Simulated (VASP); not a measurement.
VASP runs on MnPt₃ (space group Pm-3m) share one base input (PBE GGA, plane waves, VASP's PBE PAW potentials (set 64)) and change the settings named in each case.

File POSCAR:
```
MnPt3
1.0
  3.9109600000   0.0000000000   0.0000000000
  0.0000000000   3.9109600000   0.0000000000
  0.0000000000   0.0000000000   3.9109600000
Mn Pt
1 3
Cart
  0.0000000000   0.0000000000   0.0000000000
  0.0000000000   1.9554800000   1.9554800000
  1.9554800000   0.0000000000   1.9554800000
  1.9554800000   1.9554800000   0.0000000000
```

File KPOINTS:
```
Automatic mesh
0
Gamma
7 7 7
0 0 0
```

**INCAR**
```
# general
SYSTEM  = MnPt3
PREC    = Accurate
ENCUT   = 400
LREAL   = .False.
LASPH   = .True.

# electronic loop
EDIFF   = 1E-6
NELM    = 100
ALGO    = Normal
LMAXMIX = 6

# smearing
ISMEAR  = 1
SIGMA   = 0.1

# functional
GGA     = PE

# spin
ISPIN   = 2

# ions
ISIF    = 2

# output
LWAVE   = .False.
LCHARG  = .False.
LORBIT  = 10
```

POTCAR, in this order: Mn_pv Pt (PBE.64 set). Program: vasp_std. The INCAR's line for the spin-polarised start is left out here.

```csv
change,E (eV/atom),P (GPa),moment (μB),−TS (eV)
base run,-7.1782,2.11,4.29,0.0004
"ISPIN = 1, the spin start removed",-6.7890,-8.22,-,-0.0079
MAGMOM = 0 0 0 0,-6.7890,-8.23,0.00,-0.0079
another spin-polarised start,-7.1782,2.12,4.29,0.0004
another spin-polarised start,-7.1782,2.16,4.29,0.0004
another spin-polarised start,-7.1782,2.11,4.29,0.0004
```
 The base run has a spin-polarised start with parallel moments. Of the other spin-polarised starts, the first two are also parallel, and the last has two Pt moments opposed to Mn. The cell holds one Mn atom, so antiparallel orders of the Mn moments were not tried. The moment and −TS are per cell.

The structure comes from a computed database's MnPt3 entry (Pm-3m); how it stands against other phases isn't given here. The cell was not relaxed at this level.
